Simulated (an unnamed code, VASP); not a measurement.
# Ru (ladder Ru chain) in two plane-wave programs, part 2 of 2

Wanted: the spread between two codes on one cell, functional and k mesh. The structure shown is the start of the unnamed-code relaxation below; VASP solves that cell, so the two are compared at the walk's first step. Other levels of theory on this material are compared in a session of their own.

VASP 6.6.1 and the unnamed code.

So far. Step 4 (Side by side): The forces differ by 3.6 meV/Å r.m.s., which is 0.2 % of the r.m.s. force of 1.582 eV/Å (both taken over all components). Moments aren't recorded for both runs of this pair, so they may hold unlike magnetic states.

## 5. The unnamed code: relaxation, r2SCAN

Level of this step: the unnamed code beside VASP: Kohn-Sham DFT, plane waves, r2SCAN (unnamed code).

The two programs are compared at the cell with which this relaxation starts, whose forces are those of its first step.

The structure compared here is the start of the unnamed-code relaxation; VASP solves that cell, so the two are compared at the walk's first step.

input.yaml

```yaml
crystal:
  lattice:
    - [9.0, 0.0, 0.0]
    - [0.0, 7.5, 0.0]
    - [0.0, 0.0, 2.85722]
  atoms:
    - { symbol: Ru, position: [0.364382222, 0.5, 0.0], spin: 2.0 }
    - { symbol: Ru, position: [0.635617778, 0.5, 0.5], spin: 2.0 }
magnetization:
  spin_polarized: true
kpoints:
  mp_grid: { grid: [1, 1, 28] }
scf:
  occupations: { method: fermi_dirac, width: 0.05 }
hamiltonian:
  xc: r2scan
relax:
  cell: { fix: [a, b, alpha, beta, gamma] }
  max_steps: 60
```

Started as:

```sh
$ dft run input.yaml --threads 4 --pin off --max-ram 8192MiB --backend cpu --events-out ev --progress --plain --runs-dir out
```

Numbers of over 12 decimals in the logs are rounded to 6 here.

The log of the run:

```text
[...]
Crystal: 2 atoms, lattice volume = 192.862 Å³
Basis set: ecut = 500 eV, 4877 PW (Γ), exchange–correlation on 288×240×96 points (64 copies of the dense FFT grid, shifted against one another)
Bands: 22, of which v1, the nominal top of the filled ones, is band 16 counted from 1 (15 counted from 0)
Symmetry: 8 space group operations
[...]
0.000000      -0.235700       0.000000
        0.000000       0.000000      -0.012270
  P = ⅓ Tr σ = -0.0937 GPa (-0.937 kbar)
--- Relaxed structure (7 steps of the walk, 7 accepted, 1 SCFs on fresh bases) ---
[...]
cell:  # Å, volume = 174.2264 Å³
    - [9.0, 0.0, 0.0]
    - [0.0, 7.5, 0.0]
    - [0.0, 0.0, 2.581132]
  atoms:
    - { symbol: Ru, position: [0.385033, 0.5, 0.0] }
    - { symbol: Ru, position: [0.614967, 0.5, 0.5] }
[key lines of the parts left out:]
SCF converged after 12 iterations
Magnetization: 5.0535 μB (18.5268 up, 13.4732 down)
Free energy (F): -11775.019027 eV
Fermi energy:    0.041985 eV
```

Run time: 91 s. Hardware: 4 threads of Intel Xeon 6975P-C (Granite Rapids), shared host.

## 6. VASP: single point, r2SCAN, start cell

The same cell, functional, mesh and smearing now go to VASP, with its own data sets.

INCAR

```
SYSTEM = Ru
PREC = Accurate
ENCUT = 440
EDIFF = 1E-06
NELM = 200
ISMEAR = -1
SIGMA = 0.05
LREAL = .FALSE.
ALGO = Normal
METAGGA = R2SCAN
LASPH = .TRUE.
NBANDS = 24
ISPIN = 2
MAGMOM = 1.91 1.91
LMAXMIX = 4
LORBIT = 11
LWAVE = .FALSE.
LCHARG = .FALSE.
ISIF = 2
GGA_COMPAT = .FALSE.
LMIXTAU = .TRUE.
KPAR = 2
```

POSCAR

```
Ru
1.0
    9.0000000000      0.0000000000      0.0000000000
    0.0000000000      7.5000000000      0.0000000000
    0.0000000000      0.0000000000      2.8572200000
Ru
2
Direct
    0.3643822222      0.5000000000      0.0000000000
    0.6356177778      0.5000000000      0.5000000000
```

KPOINTS

```
Automatic mesh
0
Gamma
1 1 28
0 0 0
```

PAW data sets: Ru_pv (PBE family, release 64).

Started as:

```sh
$ mpirun -np 2 vasp_std
```

The log of the run:

```text
[banner, memory and clock lines left out]
running    2 mpi-ranks, on    1 nodes
[...]
[... a notice as in an earlier step ...]

 LDA part: xc-table for (None), standard interpolation
 POSCAR, INCAR and KPOINTS ok, starting setup
[...]
entering main loop
       N       E                     dE             d eps       ncg     rms          rms(c)
DAV:   1     0.101099750811E+03    0.10110E+03   -0.14548E+04  1912   0.806E+02
DAV:   2    -0.482174197176E+02   -0.14932E+03   -0.14042E+03  1680   0.228E+02
DAV:   3    -0.526458906132E+02   -0.44285E+01   -0.43005E+01  1680   0.356E+01
DAV:   4    -0.527225179712E+02   -0.76627E-01   -0.76587E-01  2168   0.392E+00
[...]
DAV:  25    -0.433859605910E+02   -0.17744E-04   -0.79583E-06  1328   0.213E-02    0.579E-04
DAV:  26    -0.433859636681E+02   -0.30771E-05   -0.61527E-06  1312   0.172E-02    0.339E-04
DAV:  27    -0.433859637412E+02   -0.73031E-07   -0.26568E-06  1264   0.127E-02
   1 F= -.43385964E+02 E0= -.43376626E+02  d E =-.186752E-01  mag=     5.9835
```

OUTCAR, selected parts (step 6):

```text
  Total       -5.0752791     -0.3203040     -9.1436634      0.0000000      0.0000000      0.0000000
  in kB      -42.1621801     -2.6608810    -75.9597208      0.0000000      0.0000000      0.0000000
  external PRESSURE =     -40.2609273 kB  Pullay stress =       0.0000000 kB

 POSITION                                       TOTAL-FORCE (eV/Angst)
 -----------------------------------------------------------------------------------
      3.27944      3.75000      0.00000         2.100005      0.000000      0.000000
      5.72056      3.75000      1.42861        -2.100005      0.000000      0.000000
 -----------------------------------------------------------------------------------
    total drift:                                0.000000      0.000000      0.000000

  FREE ENERGIE OF THE ION-ELECTRON SYSTEM (eV)
  ---------------------------------------------------
  free  energy   TOTEN  =       -43.3859637412 eV

  energy  without entropy=      -43.3672885158  energy(sigma->0) =      -43.37662613

 magnetization (x)
# of ion       s       p       d       tot
------------------------------------------
    1        0.036   0.010   2.575   2.621
    2        0.036   0.010   2.575   2.621
--------------------------------------------------
tot          0.073   0.020   5.149   5.242

[... 3 further parts left out ...]
[key lines of the parts left out:]
E-fermi :  -1.6645
```

SCAN-type functionals tend to overstate the moments of itinerant magnets.

## 7. Comparison

What differs besides the data sets and the points named for the pairs above, as far as they apply: VASP keeps PBE cores, the unnamed code makes them for the functional; the data sets hold 32 valence electrons in the unnamed code (on its default PAW (the set named soft_2) files) and 28 in VASP; the cutoff is 500 eV in the unnamed code and 440 eV in VASP. Total energies have different zeros and are not compared.

Forces (eV/Å; atoms numbered as in POSCAR):

```tsv
atom	unnamed code x, y, z	VASP x, y, z
Ru1	2.110, 0.000, 0.000	2.100, 0.000, 0.000
Ru2	-2.110, 0.000, 0.000	-2.100, 0.000, 0.000
```

The forces differ by 5.7 meV/Å r.m.s., which is 0.5 % of the r.m.s. force of 1.212 eV/Å (both taken over all components). Moments aren't recorded for both runs of this pair, so they may hold unlike magnetic states.

## 8. Summary of results

| Property | Result |
| --- | --- |
| r.m.s. force difference (single point, PBEsol, start cell) | 0.23 % of the r.m.s. force |
| r.m.s. force difference (single point, r2SCAN, start cell) | 0.47 % of the r.m.s. force |

What this shows: The r.m.s. force difference is 0.47 % of the r.m.s. force (single point, r2SCAN, start cell), within the 3 % picked in this series as the mark of a large difference. The data sets hold unlike numbers of valence electrons (32 in the unnamed code and 28 in VASP), so part of the differences may come from the potentials. 8 further pairs of this series are not shown here. How closely two codes agree says nothing of how well the functional describes the real material.

[Lines on the potential files, build, host, timing and source positions are cut from VASP's logs without a mark.]

[Logs are printed without paths, hosts, clocks, repeated set-up lines and the standing remarks that a program may print on its own settings, such as how far it seeks lower states.]

[Hosts, paths, dates, database ids (printed as entryN), source tags and the programs' standing remarks are cut or masked in the printed files.]

[VASP runs that did not converge can be left out without a line of their own.]
